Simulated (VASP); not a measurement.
Output of a VASP run:

File OSZICAR:
```
       N       E                     dE             d eps       ncg     rms          rms(c)
DAV:   1     0.203688440507E+03    0.20369E+03   -0.12017E+04  1856   0.153E+03
DAV:   2    -0.377315423430E+01   -0.20746E+03   -0.20531E+03  2000   0.387E+02
DAV:   3    -0.247648215460E+02   -0.20992E+02   -0.20502E+02  2928   0.109E+02
DAV:   4    -0.253229346623E+02   -0.55811E+00   -0.55794E+00  2320   0.184E+01
DAV:   5    -0.253458141413E+02   -0.22879E-01   -0.22878E-01  3000   0.331E+00    0.156E+01
DAV:   6    -0.231620654116E+02    0.21837E+01   -0.39013E+01  2512   0.517E+01    0.110E+01
DAV:   7    -0.222794858782E+02    0.88258E+00   -0.19911E+01  2656   0.326E+01    0.602E+00
DAV:   8    -0.220840891650E+02    0.19540E+00   -0.33103E+00  2384   0.147E+01    0.250E+00
DAV:   9    -0.220328391298E+02    0.51250E-01   -0.40906E-01  2488   0.542E+00    0.541E-01
DAV:  10    -0.220327860450E+02    0.53085E-04   -0.15306E-02  2152   0.114E+00    0.307E-01
DAV:  11    -0.220339711427E+02   -0.11851E-02   -0.11197E-02  2896   0.755E-01    0.274E-01
DAV:  12    -0.220328535825E+02    0.11176E-02   -0.58193E-03  2680   0.546E-01    0.702E-02
DAV:  13    -0.220328512499E+02    0.23326E-05   -0.11547E-04  2176   0.871E-02    0.267E-02
DAV:  14    -0.220328410599E+02    0.10190E-04   -0.57905E-05  2880   0.571E-02    0.868E-03
DAV:  15    -0.220328407945E+02    0.26542E-06   -0.18884E-06  1472   0.112E-02
   1 F= -.22032841E+02 E0= -.22032947E+02  d E =-.220328E+02
```

OUTCAR:
```
------------------------ aborting loop because EDIFF is reached ----------------------------------------
  FORCE on cell =-STRESS in cart. coord.  units (eV):
  Direction    XX          YY          ZZ          XY          YZ          ZX
  --------------------------------------------------------------------------------------
  Total        0.0234411      0.0234411      0.0285712      0.0000000      0.0000000      0.0000000
  in kB        0.7278025      0.7278026      0.8870830      0.0000000      0.0000000      0.0000000
  external PRESSURE =       0.7808961 kB  Pullay stress =       0.0000000 kB
  volume of cell :       51.60
      direct lattice vectors                 reciprocal lattice vectors
     1.655468288 -2.867355525  0.000000000     0.302029343 -0.174376702  0.000000000
     1.655468288  2.867355525  0.000000000     0.302029343  0.174376702  0.000000000
     0.000000000  0.000000000  5.435535556     0.000000000  0.000000000  0.183974512
  FREE ENERGIE OF THE ION-ELECTRON SYSTEM (eV)
  ---------------------------------------------------
  free  energy   TOTEN  =       -22.0328407945 eV

  energy  without entropy=      -22.0331604869  energy(sigma->0) =      -22.03294736

 reached required accuracy - stopping structural energy minimisation
```
(Selected blocks of OUTCAR.)

POSCAR:
```
TiS2
1
    1.6554682877    -2.8673555250    -0.0000000000
    1.6554682877     2.8673555250     0.0000000000
    0.0000000000    -0.0000000000     5.4355355562
Ti S
1 2
Direct
  0.0000000000   0.0000000000   0.0000000000
  0.3333330000   0.6666670000   0.2620471397
  0.6666670000   0.3333330000   0.7379528603
```

Problem. Reconstruct the remaining input files.

Solution. Several could match; the one computed here: the input of the run itself, LDA (Ceperley-Alder, Perdew-Zunger), plane waves, VASP's LDA PAW potentials (set 64).

INCAR:
```
# general
SYSTEM   =  TiS2
PREC     =  Accurate
ENCUT    =  520
LREAL    =  .FALSE.
LASPH    =  .TRUE.

# electronic loop
EDIFF    =  1E-6
NELM     =  100
ALGO     =  Normal
LMAXMIX  =  4

# smearing
ISMEAR   =  1
SIGMA    =  0.1

# ions
IBRION   =  2
NSW      =  60
ISIF     =  3
EDIFFG   =  -0.02

# output
LWAVE    =  .FALSE.
LCHARG   =  .FALSE.
```

File KPOINTS:
```
Automatic mesh
0
Gamma
10 10 5
0 0 0
```

POTCAR, in this order: Ti_sv S (LDA.64 set). Program: vasp_std.

The compound is TiS2 in the 1T layered structure. It was relaxed first, which changed the volume by -10 %. The start is the result of an earlier pass.
